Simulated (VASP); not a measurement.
## NiSb (Breithauptite): structure and properties in VASP

What structure does NiSb (Breithauptite) take at this level, and what are its properties? The steps: magnetic order: ferromagnetic, magnetic order: antiferromagnetic within the cell, magnetic order: antiferromagnetic, q = (0, 0, 1/2), magnetic order: antiferromagnetic, q = (1/2, 1/2, 1/2), magnetic order: antiferromagnetic, q = (1/2, 1/2, 0), the orders side by side, relaxing cell and atoms (PBEsol + D3(BJ) + U), second relaxation, single point with fields (PBEsol + D3(BJ) + U), bands along the symmetry lines (PBEsol + D3(BJ) + U), density of states (PBEsol + D3(BJ) + U), zone-centre phonons (PBEsol + D3(BJ) + U) and field gradients at the nuclei (PBEsol + D3(BJ) + U). The start is a cell from a database of measured crystal structures.

Method: PBEsol with D3(BJ), DFT+U (Ni d 5 eV), spin-polarised from a ferromagnetic start; plane waves and PAW (Ni, Sb), in the first sound run; inputs show where later runs differ, in VASP 6.6.1.

**1. The structure**

It takes space group P6_3/mmc (No. 194, hexagonal). Conventional cell: a = 3.940 Å, b = 3.940 Å, c = 5.140 Å, α = 90.00°, β = 90.00°, γ = 120.00°. Ni has 2 Ni at 2.57 Å and 6 Sb at 2.61 Å nearest. Nearest to Sb lie 6 Ni at 2.61 Å. Farther neighbours are not listed.

Coordinates:

```xyz
4
Lattice="3.9400 0.0000 0.0000 -1.9700 3.4121 0.0000 0.0000 0.0000 5.1400" Properties=species:S:1:pos:R:3 pbc="T T T"
Ni    0.0000    0.0000    0.0000
Ni    0.0000    0.0000    2.5700
Sb    0.0000    2.2748    1.2850
Sb    1.9700    1.1374    3.8550
```

**2. Magnetic order: ferromagnetic**

The properties of a magnet depend on its order, so a few collinear patterns are compared first on the cell as listed, beginning with all moments parallel. PBEsol restores the gradient expansion of exchange and is tuned for the cells of solids. A dispersion term adds the long-range attraction that semilocal functionals lack. D3 with Becke-Johnson damping keeps a finite attraction at short range. A Hubbard U penalises fractional filling of the localised shell, which semilocal functionals favour.

File INCAR:

```
SYSTEM = NiSb
PREC = Accurate
ENCUT = 400
EDIFF = 1E-06
NELM = 100
ISMEAR = 0
SIGMA = 0.05
LREAL = .FALSE.
ALGO = Normal
GGA = PS
IVDW = 12
NBANDS = 25
ISPIN = 2
MAGMOM = 1 1 0 0
LDAU = .TRUE.
LDAUTYPE = 2
LDAUL = 2 -1
LDAUU = 5 0
LDAUJ = 0 0
LDAUPRINT = 1
LASPH = .TRUE.
LMAXMIX = 4
LORBIT = 11
LWAVE = .FALSE.
LCHARG = .FALSE.
KPAR = 8
ISIF = 2
```

File POSCAR:

```
NiSb
1.0
    3.9400000000      0.0000000000      0.0000000000
   -1.9700000000      3.4121400909      0.0000000000
    0.0000000000      0.0000000000      5.1400000000
Ni Sb
2 2
Direct
    0.0000000000      0.0000000000      0.0000000000
    0.0000000000      0.0000000000      0.5000000000
    0.3333333333      0.6666666667      0.2500000000
    0.6666666667      0.3333333333      0.7500000000
```

File KPOINTS:

```
Automatic mesh
0
Gamma
7 7 5
0 0 0
```

Potentials, in the order of the species: Ni and Sb (PBE family, release 64).

Command:

```bash
$ mpirun -np 8 vasp_std
```

The log of the run:

```text
[banner, memory and clock lines left out]
running    8 mpi-ranks, on    1 nodes
 distrk:  each k-point on    1 cores,    8 groups
 distr:  one band on    1 cores,    1 groups

 POSCAR found type information on POSCAR NiSb
 POSCAR found :  2 types and       4 ions
|                                                                             |
|           W    W    AA    RRRRR   N    N  II  N    N   GGGG   !!!           |
|           W    W   A  A   R    R  NN   N  II  NN   N  G    G  !!!           |
|           W    W  A    A  R    R  N N  N  II  N N  N  G       !!!           |
|           W WW W  AAAAAA  RRRRR   N  N N  II  N  N N  G  GGG   !            |
|           WW  WW  A    A  R   R   N   NN  II  N   NN  G    G                |
|           W    W  A    A  R    R  N    N  II  N    N   GGGG   !!!           |
|                                                                             |
|     For optimal performance we recommend to set                             |
|       NCORE = 2 up to number-of-cores-per-socket                            |
|     NCORE specifies how many cores store one orbital (NPAR=cpu/NCORE).      |
|     This setting can greatly improve the performance of VASP for DFT.       |
|     The default, NCORE=1 might be grossly inefficient on modern             |
|     multi-core architectures or massively parallel machines. Do your        |
|     Unfortunately you need to use the default for GW and RPA                |
|     calculations (for HF NCORE is supported but not extensively tested      |
|     yet).                                                                   |
|                                                                             |

|                                                                             |
|               ----> ADVICE to this user running VASP <----                  |
|                                                                             |
|     You enforced a specific xc type in the INCAR file but a different       |
|     [... a line on the potential file left out ...]
|     I HOPE YOU KNOW WHAT YOU ARE DOING!                                     |
|                                                                             |

 LDA part: xc-table for (Slater+PW92), standard interpolation
 POSCAR, INCAR and KPOINTS ok, starting setup
 FFT: planning ... GRIDC
 FFT: planning ... GRID_SOFT
 FFT: planning ... GRID
 WAVECAR not read
 entering main loop
       N       E                     dE             d eps       ncg     rms          rms(c)
DAV:   1     0.157647007094E+03    0.15765E+03   -0.10336E+04  2400   0.102E+03
DAV:   2    -0.777734379204E+01   -0.16542E+03   -0.15700E+03  2542   0.240E+02
DAV:   3    -0.168707000463E+02   -0.90934E+01   -0.89491E+01  2953   0.720E+01
DAV:   4    -0.170286937457E+02   -0.15799E+00   -0.15787E+00  2699   0.914E+00
DAV:   5    -0.170331878132E+02   -0.44941E-02   -0.44939E-02  2971   0.154E+00    0.108E+01
DAV:   6    -0.177053241488E+02   -0.67214E+00   -0.61956E+00  2722   0.425E+01    0.855E+00
DAV:   7    -0.168146078912E+02    0.89072E+00   -0.30142E+00  2854   0.335E+01    0.389E+00
DAV:   8    -0.168006896358E+02    0.13918E-01   -0.47855E-01  3327   0.699E+00    0.189E+00
DAV:   9    -0.168057317071E+02   -0.50421E-02   -0.68079E-02  2883   0.357E+00    0.681E-01
DAV:  10    -0.168073218188E+02   -0.15901E-02   -0.94907E-03  3554   0.122E+00    0.284E-01
DAV:  11    -0.168089654536E+02   -0.16436E-02   -0.30093E-03  3240   0.616E-01    0.126E-01
DAV:  12    -0.168093289602E+02   -0.36351E-03   -0.74793E-04  3556   0.341E-01    0.522E-02
DAV:  13    -0.168093955029E+02   -0.66543E-04   -0.16670E-04  2910   0.106E-01    0.415E-02
DAV:  14    -0.168094152791E+02   -0.19776E-04   -0.32252E-05  3546   0.623E-02    0.143E-02
DAV:  15    -0.168094193191E+02   -0.40400E-05   -0.10723E-05  2918   0.361E-02    0.444E-03
DAV:  16    -0.168094197155E+02   -0.39641E-06   -0.14091E-06  1627   0.106E-02
   1 F= -.18799933E+02 E0= -.18799084E+02  d E =-.169811E-02  mag=     0.0000
```

Run time: 18 s. Hardware: 8 MPI ranks of Intel Xeon Platinum 8259CL at 2.50GHz (Skylake/Cascade Lake), shared host; peak memory 1.9 GiB.

The logs omit lines about the potential files and the build; timing stands in the text.

Parts of OUTCAR (step 2):

```text
ion  position               nearest neighbor table
   1  0.000  0.000  0.000-   2 2.57   2 2.57   4 2.61   3 2.61   3 2.61   4 2.61   4 2.61   3 2.61

  LATTYP: Found a hexagonal cell.
 ALAT       =     3.9400000000
 C/A-ratio  =     1.3045685279

 Subroutine GETGRP returns: Found 24 space group operations
 (whereof 12 operations were pure point group operations)

The static configuration has the point symmetry D_3d.
 The point group associated with its full space group is D_6h.

 Found     24 irreducible k-points:

   k-points           NKPTS =     24   k-points in BZ     NKDIM =     24   number of bands    NBANDS=     25

   dimension x,y,z NGX =    28 NGY =   28 NGZ =   36
   dimension x,y,z NGXF=    56 NGYF=   56 NGZF=   72

   ENCUT  =  400.0 eV  29.40 Ry    5.42 a.u.   6.43  6.43  8.38*2*pi/ulx,y,z

   NELECT =      30.0000    total number of electrons

 k-points in reciprocal lattice and weights: Automatic mesh
   0.00000000  0.00000000  0.00000000       0.004
   0.14285714  0.00000000  0.00000000       0.024
   0.28571429  0.00000000  0.00000000       0.024
   0.42857143 -0.00000000  0.00000000       0.024
   0.14285714  0.14285714  0.00000000       0.024
   0.28571429  0.14285714  0.00000000       0.049
   0.42857143  0.14285714  0.00000000       0.024
   0.28571429  0.28571429  0.00000000       0.024
   0.00000000  0.00000000  0.20000000       0.008
[...]
0.42857143  0.14285714  0.40000000       0.049
   0.28571429  0.28571429  0.40000000       0.049

atom =   1  type =  1  l = 2

 onsite density matrix

spin component  1

  0.8730  0.0000  0.0000  0.0501 -0.0000
  0.0000  0.8684 -0.0000 -0.0000  0.0501
  0.0000 -0.0000  0.8945  0.0000 -0.0000
  0.0501 -0.0000  0.0000  0.8684 -0.0000
 -0.0000  0.0501 -0.0000 -0.0000  0.8730

spin component  2

  0.8729  0.0000  0.0000  0.0501 -0.0000
  0.0000  0.8683 -0.0000 -0.0000  0.0501
  0.0000 -0.0000  0.8946  0.0000 -0.0000
  0.0501 -0.0000  0.0000  0.8683 -0.0000
 -0.0000  0.0501 -0.0000 -0.0000  0.8729

 occupancies and eigenvectors

  o =  0.8205  v =  0.0000  0.0000  0.0000  0.0000  0.0000  0.0000 -0.7231  0.0000 -0.0000  0.6908      0.0000  0.0000  0.0000  0.0000  0.0000  0.0000  0.0000  0.0000  0.0000  0.0000
  o =  0.8205  v =  0.0000  0.0000  0.0000  0.0000  0.0000  0.6908  0.0000 -0.0000 -0.7231 -0.0000      0.0000  0.0000  0.0000  0.0000  0.0000  0.0000  0.0000  0.0000  0.0000  0.0000
  o =  0.8206  v =  0.0000 -0.7231  0.0000  0.0000  0.6908  0.0000  0.0000  0.0000  0.0000  0.0000      0.0000  0.0000  0.0000  0.0000  0.0000  0.0000  0.0000  0.0000  0.0000  0.0000
  o =  0.8206  v = -0.6908  0.0000  0.0000  0.7231 -0.0000  0.0000  0.0000  0.0000  0.0000  0.0000      0.0000  0.0000  0.0000  0.0000  0.0000  0.0000  0.0000  0.0000  0.0000  0.0000
  o =  0.8945  v =  0.0000 -0.0000 -1.0000  0.0000 -0.0000  0.0000  0.0000  0.0000  0.0000  0.0000      0.0000  0.0000  0.0000  0.0000  0.0000  0.0000  0.0000  0.0000  0.0000  0.0000
  o =  0.8946  v =  0.0000  0.0000  0.0000  0.0000  0.0000  0.0000 -0.0000 -1.0000  0.0000 -0.0000      0.0000  0.0000  0.0000  0.0000  0.0000  0.0000  0.0000  0.0000  0.0000  0.0000
  o =  0.9208  v =  0.0000  0.6908 -0.0000  0.0000  0.7231  0.0000  0.0000  0.0000  0.0000  0.0000      0.0000  0.0000  0.0000  0.0000  0.0000  0.0000  0.0000  0.0000  0.0000  0.0000
  o =  0.9208  v = -0.7231  0.0000 -0.0000 -0.6908  0.0000  0.0000  0.0000  0.0000  0.0000  0.0000      0.0000  0.0000  0.0000  0.0000  0.0000  0.0000  0.0000  0.0000  0.0000  0.0000
  o =  0.9208  v =  0.0000  0.0000  0.0000  0.0000  0.0000 -0.0000 -0.6908  0.0000 -0.0000 -0.7231      0.0000  0.0000  0.0000  0.0000  0.0000  0.0000  0.0000  0.0000  0.0000  0.0000
  o =  0.9208  v =  0.0000  0.0000  0.0000  0.0000  0.0000  0.7231 -0.0000  0.0000  0.6908 -0.0000      0.0000  0.0000  0.0000  0.0000  0.0000  0.0000  0.0000  0.0000  0.0000  0.0000

atom =   2  type =  1  l = 2

 onsite density matrix

spin component  1

  0.8730 -0.0000  0.0000 -0.0501 -0.0000
 -0.0000  0.8684  0.0000 -0.0000 -0.0501
  0.0000  0.0000  0.8945 -0.0000 -0.0000
 -0.0501 -0.0000 -0.0000  0.8684  0.0000
 -0.0000 -0.0501 -0.0000  0.0000  0.8730

spin component  2

  0.8729 -0.0000  0.0000 -0.0501 -0.0000
 -0.0000  0.8683  0.0000 -0.0000 -0.0501
  0.0000  0.0000  0.8946 -0.0000 -0.0000
 -0.0501 -0.0000 -0.0000  0.8683  0.0000
 -0.0000 -0.0501 -0.0000  0.0000  0.8729

 occupancies and eigenvectors

  o =  0.8205  v =  0.0000  0.0000  0.0000  0.0000  0.0000  0.0000  0.7231  0.0000 -0.0000  0.6908      0.0000  0.0000  0.0000  0.0000  0.0000  0.0000  0.0000  0.0000  0.0000  0.0000
  o =  0.8205  v =  0.0000  0.0000  0.0000  0.0000  0.0000  0.6908  0.0000 -0.0000  0.7231  0.0000      0.0000  0.0000  0.0000  0.0000  0.0000  0.0000  0.0000  0.0000  0.0000  0.0000
  o =  0.8206  v =  0.0000  0.7231  0.0000 -0.0000  0.6908  0.0000  0.0000  0.0000  0.0000  0.0000      0.0000  0.0000  0.0000  0.0000  0.0000  0.0000  0.0000  0.0000  0.0000  0.0000
  o =  0.8206  v =  0.6908  0.0000 -0.0000  0.7231  0.0000  0.0000  0.0000  0.0000  0.0000  0.0000      0.0000  0.0000  0.0000  0.0000  0.0000  0.0000  0.0000  0.0000  0.0000  0.0000
  o =  0.8945  v =  0.0000  0.0000 -1.0000 -0.0000 -0.0000  0.0000  0.0000  0.0000  0.0000  0.0000      0.0000  0.0000  0.0000  0.0000  0.0000  0.0000  0.0000  0.0000  0.0000  0.0000
  o =  0.8946  v =  0.0000  0.0000  0.0000  0.0000  0.0000  0.0000  0.0000 -1.0000 -0.0000 -0.0000      0.0000  0.0000  0.0000  0.0000  0.0000  0.0000  0.0000  0.0000  0.0000  0.0000
  o =  0.9208  v =  0.0000  0.6908  0.0000  0.0000 -0.7231  0.0000  0.0000  0.0000  0.0000  0.0000      0.0000  0.0000  0.0000  0.0000  0.0000  0.0000  0.0000  0.0000  0.0000  0.0000
  o =  0.9208  v = -0.7231  0.0000 -0.0000  0.6908  0.0000  0.0000  0.0000  0.0000  0.0000  0.0000      0.0000  0.0000  0.0000  0.0000  0.0000  0.0000  0.0000  0.0000  0.0000  0.0000
  o =  0.9208  v =  0.0000  0.0000  0.0000  0.0000  0.0000  0.0000  0.6908  0.0000  0.0000 -0.7231      0.0000  0.0000  0.0000  0.0000  0.0000  0.0000  0.0000  0.0000  0.0000  0.0000
  o =  0.9208  v =  0.0000  0.0000  0.0000  0.0000  0.0000 -0.7231  0.0000 -0.0000  0.6908  0.0000      0.0000  0.0000  0.0000  0.0000  0.0000  0.0000  0.0000  0.0000  0.0000  0.0000

 average (electrostatic) potential at core
       1 -80.3070       2 -80.3070       3 -83.2186       4 -83.2186

 E-fermi :   9.4328

 spin component 1
 k-point     1 :       0.0000    0.0000    0.0000
  band No.  band energies     occupation
    ...
      9       6.8455      1.00000
     10       6.8455      1.00000
     11       7.6746      1.00000
     12       7.6746      1.00000
     13       8.9801      1.00000
     14      10.3423      0.00000
     15      10.3423      0.00000
     16      11.8752      0.00000
     17      11.8752      0.00000
     18      12.7840      0.00000
    ...

 k-point     2 :       0.1429    0.0000    0.0000
  band No.  band energies     occupation
    ...
     10       6.8892      1.00000
     11       7.6387      1.00000
     12       7.6750      1.00000
     13       8.6911      1.00000
     14       8.9023      1.00000
     15       9.4435      0.38033
     16      11.1067      0.00000
     17      12.6196      0.00000
     18      13.0887      0.00000
     19      14.2407      0.00000
    ...

 k-point     3 :       0.2857    0.0000    0.0000
  band No.  band energies     occupation
    ...
     11       7.2455      1.00000
     12       7.5776      1.00000
     13       7.6760      1.00000
     14       8.2205      1.00000
     15       8.5856      1.00000
     16      10.0443      0.00000
     17      11.6764      0.00000
     18      13.2263      0.00000
     19      13.4694      0.00000
     20      15.7150      0.00000
    ...

 k-point     4 :       0.4286   -0.0000    0.0000
  band No.  band energies     occupation
    ...
     12       7.2088      1.00000
     13       7.5197      1.00000
     14       7.6776      1.00000
     15       7.7813      1.00000
     16       9.1049      1.00000
     17      10.6190      0.00000
     18      12.9356      0.00000
     19      13.3949      0.00000
     20      15.2018      0.00000
     21      15.2350      0.00000
    ...

 k-point     5 :       0.1429    0.1429    0.0000
  band No.  band energies     occupation
    ...
     11       7.4473      1.00000
     12       7.5946      1.00000
     13       7.6738      1.00000
     14       8.2760      1.00000
     15       8.7377      1.00000
     16      11.5105      0.00000
     17      11.7460      0.00000
     18      12.1651      0.00000
     19      14.6929      0.00000
     20      14.8129      0.00000
    ...

 k-point     6 :       0.2857    0.1429    0.0000
  band No.  band energies     occupation
    ...
     11       7.1138      1.00000
     12       7.5085      1.00000
     13       7.5538      1.00000
     14       7.6679      1.00000
     15       8.3173      1.00000
     16      10.1420      0.00000
     17      10.7935      0.00000
     18      11.8560      0.00000
     19      13.6671      0.00000
     20      14.0724      0.00000
    ...

 Edisp (eV)   -1.99051

  Total      -5.46570    -5.46570    -4.90188     0.00000    -0.00000    -0.00000
  in kB    -126.72732  -126.72732  -113.65464     0.00000    -0.00000    -0.00000
  external pressure =     -122.37 kB  Pullay stress =        0.00 kB

  energy-cutoff  :      400.00
  volume of cell :       69.10
      direct lattice vectors                 reciprocal lattice vectors
     3.940000000  0.000000000  0.000000000     0.253807107  0.146535601  0.000000000
    -1.970000000  3.412140091  0.000000000     0.000000000  0.293071203  0.000000000
     0.000000000  0.000000000  5.140000000     0.000000000  0.000000000  0.194552529

 POSITION                                       TOTAL-FORCE (eV/Angst)
 -----------------------------------------------------------------------------------
      0.00000      0.00000      0.00000        -0.000000      0.000000     -0.000000
      0.00000      0.00000      2.57000         0.000000      0.000000     -0.000000
     -0.00000      2.27476      1.28500         0.000000     -0.000000     -0.000000
      1.97000      1.13738      3.85500        -0.000000      0.000000      0.000000
 -----------------------------------------------------------------------------------
    total drift:                               -0.000000      0.000000      0.000000

  FREE ENERGIE OF THE ION-ELECTRON SYSTEM (eV)
  ---------------------------------------------------
  free  energy   TOTEN  =       -18.7999328949 eV

  energy  without entropy=      -18.7982347862  energy(sigma->0) =      -18.79908384

 total charge
# of ion       s       p       d       tot
------------------------------------------
    1        0.422   0.441   8.720   9.582
    2        0.422   0.441   8.720   9.582
    3        1.141   1.191   0.066   2.398
    4        1.141   1.191   0.066   2.398
--------------------------------------------------
tot          3.124   3.264  17.572  23.960

 magnetization (x)
# of ion       s       p       d       tot
------------------------------------------
    1        0.000  -0.000   0.000   0.000
    2        0.000  -0.000   0.000   0.000
    3        0.000  -0.000  -0.000  -0.000
    4        0.000  -0.000  -0.000  -0.000
--------------------------------------------------
tot          0.000  -0.000   0.000   0.000

[... 6 further parts left out ...]
```

The k-mesh is coarse for a metal. A U on the itinerant d states of such a compound is hard to justify; it moves the bands at the Fermi level. The PAW data sets were made with PBE, which is usual practice but a small mismatch for other functionals. At this level the cell is under a tension of 12.2 GPa, so at these settings it is away from equilibrium.

Numbers from this step:

- SCF cycles: 16
- electrons: 30
- bands: 25
- irreducible k-points: 24
- symmetry operations: 24
- free energy (TOTEN): -18.80 eV
- energy at zero smearing: -18.80 eV
- Fermi energy: 9.433 eV
- pressure: -12.24 GPa
- metallic: yes

The spin moment in the PAW sphere vanishes on all atoms.

The moments fall under 0.1 μB, and the mesh shows no gap.

(Part 1 of 12 ends here.)

[Lines on the potential files, build, host, timing and source positions are cut from VASP's logs without a mark.]

[Logs are printed without paths, hosts, clocks, repeated set-up lines and the standing remarks that a program may print on its own settings, such as how far it seeks lower states.]

[Hosts, paths, dates, database ids (printed as entryN), source tags and the programs' standing remarks are cut or masked in the printed files.]

[A measured line is paired with the nearest computed mode of its activity, which favours agreement.]

[In band tables of VASP the shares of atoms and orbitals are scaled to a sum of 1 inside the atoms' spheres.]
